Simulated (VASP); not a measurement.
These are PBE GGA, VASP's PBE PAW potentials (set 64) (plane waves; VASP) values and carry that method's errors.

Input for VASP

INCAR:
```
ALGO=Normal
DIPOL=0.5 0.5 0.5
EDIFF=1E-6
ENCUT=450
GGA=PE
IDIPOL=3
ISMEAR=0
LASPH=.TRUE.
LCHARG=.FALSE.
LDIPOL=.TRUE.
LMAXMIX=4
LORBIT=11
LREAL=Auto
LVHAR=.TRUE.
LWAVE=.FALSE.
NELM=100
NELMIN=4
PREC=Normal
SIGMA=0.05
SYSTEM=ZnO(100) slab
```

POSCAR:
```
ZnO(100) slab
1
    5.3007135617     0.0000000000     0.0000000000
    0.0000000000     3.2876390015     0.0000000000
    0.0000000000     0.0000000000    29.4096141393
Zn O
10 10
Direct
  0.0291059406   0.0000000000   0.6997404593
  0.4925961331   0.5000000000   0.6816383251
  0.0015673161   0.5000000000   0.6127987450
  0.4970714167   0.0000000000   0.5816306137
  0.0010963158   0.0000000000   0.5165624452
  0.5010963158   0.5000000000   0.4834375548
  0.9970714167   0.5000000000   0.4183693863
  0.5015673161   0.0000000000   0.3872012550
  0.9925961331   0.0000000000   0.3183616749
  0.5291059406   0.5000000000   0.3002595407
  0.3770002752   0.0000000000   0.7098731942
  0.8722105345   0.5000000000   0.6786828111
  0.3784936878   0.5000000000   0.6137953785
  0.8791767746   0.0000000000   0.5816403348
  0.3816816055   0.0000000000   0.5161477845
  0.8816816055   0.5000000000   0.4838522155
  0.3791767746   0.5000000000   0.4183596652
  0.8784936878   0.0000000000   0.3862046215
  0.3722105345   0.0000000000   0.3213171889
  0.8770002752   0.5000000000   0.2901268058
```

File KPOINTS:
```
Regular mesh
0
G
  4 6 1
```

POTCAR, in this order: Zn O (PBE.64 set). Program: vasp_std. Read from the step before: WAVECAR.

Output

OSZICAR:
```
       N       E                     dE             d eps       ncg     rms          rms(c)
DAV:   1    -0.874808938002E+02   -0.87481E+02   -0.54728E-05  3664   0.877E-02    0.103E-02
DAV:   2    -0.874808914966E+02    0.23037E-05   -0.32337E-05  3108   0.629E-02    0.675E-03
DAV:   3    -0.874808909611E+02    0.53546E-06   -0.52667E-06  2844   0.158E-02    0.385E-03
DAV:   4    -0.874808905679E+02    0.39323E-06   -0.87393E-07  1792   0.135E-02
   1 F= -.87480891E+02 E0= -.87480891E+02  d E =-.762564E-15
```

### OUTCAR
```
------------------------ aborting loop because EDIFF is reached ----------------------------------------
  FORCE on cell =-STRESS in cart. coord.  units (eV):
  Direction    XX          YY          ZZ          XY          YZ          ZX
  --------------------------------------------------------------------------------------
  Total        0.4206140      0.7394200     -2.7919191      0.0000000      0.0000000      0.0000000
  in kB        1.3148813      2.3115005     -8.7278170      0.0000000      0.0000000      0.0000000
  external PRESSURE =      -1.7004784 kB  Pullay stress =       0.0000000 kB
  volume of cell :      512.52
      direct lattice vectors                 reciprocal lattice vectors
     5.300713562  0.000000000  0.000000000     0.188653846  0.000000000  0.000000000
     0.000000000  3.287639002  0.000000000     0.000000000  0.304169649  0.000000000
     0.000000000  0.000000000 29.409614139     0.000000000  0.000000000  0.034002486
 POSITION                                       TOTAL-FORCE (eV/Angst)
 -----------------------------------------------------------------------------------
      0.15428      0.00000     20.57910         0.008503      0.000000     -0.007457
      2.61111      1.64382     20.04672         0.038000      0.000000      0.008952
      0.00831      1.64382     18.02217         0.013863      0.000000     -0.133059
      2.63483      0.00000     17.10553        -0.003008      0.000000      0.006597
      0.00581      0.00000     15.19190         0.000894      0.000000     -0.061467
      2.65617      1.64382     14.21771         0.000894      0.000000      0.061467
      5.28519      1.64382     12.30408        -0.003008      0.000000     -0.006597
      2.65866      0.00000     11.38744         0.013863      0.000000      0.133059
      5.26147      0.00000      9.36289         0.038000      0.000000     -0.008952
      2.80464      1.64382      8.83052         0.008503      0.000000      0.007457
      1.99837      0.00000     20.87710         0.047514      0.000000      0.013401
      4.62334      1.64382     19.95980        -0.033343      0.000000      0.004985
      2.00629      1.64382     18.05149         0.003532      0.000000     -0.010979
      4.66026      0.00000     17.10582        -0.056792      0.000000     -0.080570
      2.02318      0.00000     15.17971        -0.019163      0.000000      0.004363
      4.67354      1.64382     14.22991        -0.019163      0.000000     -0.004363
      2.00991      1.64382     12.30380        -0.056792      0.000000      0.080570
      4.65664      0.00000     11.35813         0.003532      0.000000      0.010979
      1.97298      0.00000      9.44981        -0.033343      0.000000     -0.004985
      4.64873      1.64382      8.53252         0.047514      0.000000     -0.013401
 -----------------------------------------------------------------------------------
    total drift:                               -0.029589      0.000000      0.000164
  FREE ENERGIE OF THE ION-ELECTRON SYSTEM (eV)
  ---------------------------------------------------
  free  energy   TOTEN  =       -87.4808905679 eV

  energy  without entropy=      -87.4808905679  energy(sigma->0) =      -87.48089057

 total charge

# of ion       s       p       d       tot
------------------------------------------
    1        0.505   0.464   9.875  10.844
    2        0.457   0.470   9.895  10.822
    3        0.450   0.457   9.887  10.794
    4        0.446   0.446   9.887  10.779
    5        0.444   0.444   9.887  10.774
    6        0.444   0.444   9.887  10.774
    7        0.446   0.446   9.887  10.779
    8        0.450   0.457   9.887  10.794
    9        0.457   0.470   9.895  10.822
   10        0.505   0.464   9.875  10.844
   11        1.565   3.425   0.000   4.990
   12        1.562   3.443   0.000   5.005
   13        1.562   3.429   0.000   4.991
   14        1.560   3.437   0.000   4.998
   15        1.560   3.433   0.000   4.993
   16        1.560   3.433   0.000   4.993
   17        1.560   3.437   0.000   4.998
   18        1.562   3.429   0.000   4.991
   19        1.562   3.443   0.000   5.005
   20        1.565   3.425   0.000   4.990
--------------------------------------------------
tot         20.225  38.895  98.861 157.980
```
(Selected blocks of OUTCAR.)

The run did not end as a converged relaxation.  At this cut-off the stress carries a Pulay error, which pulls relaxed volumes low.

The cell is a thin slab with vacuum, built from ZnO (wurtzite): (100) face.
